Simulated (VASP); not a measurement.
Input:

```yaml
crystal:
  lattice:
    - [2.87897, 0.00000, 0.00000]
    - [0.00000, 2.87897, 0.00000]
    - [0.00000, 0.00000, 2.87897]
  atoms:
    - { symbol: Ga, position: [0.50000, 0.50000, 0.50000] }
    - { symbol: Co, position: [0.01737, 0.00000, 0.00000] }
```

All values below come from PBE GGA, VASP's PBE PAW potentials (set 64) (plane waves; VASP). Numerical set-up: 480 eV cut-off, 12×12×12 Γ-centred mesh, first-order Methfessel-Paxton smearing of 0.10 eV, potentials Ga_d Co.

Q: Which forces act on the atoms, in eV/Å?

A: 
| atom | Fx | Fy | Fz |
|---|---|---|---|
| Ga1 | 0.311 | 0.000 | 0.000 |
| Co2 | -0.311 | 0.000 | 0.000 |

Q: Give the stress tensor in GPa (positive for a compressed cell).

A: 
```
0.70  0.00  0.00
0.00  0.87  0.00
0.00  0.00  0.87
```
The pressure is its mean diagonal, 0.81 GPa.

The compound is CoGa in the CsCl type structure. This cell was strained or had an atom moved on purpose. The run is not spin-polarised, so no magnetic state was tried.
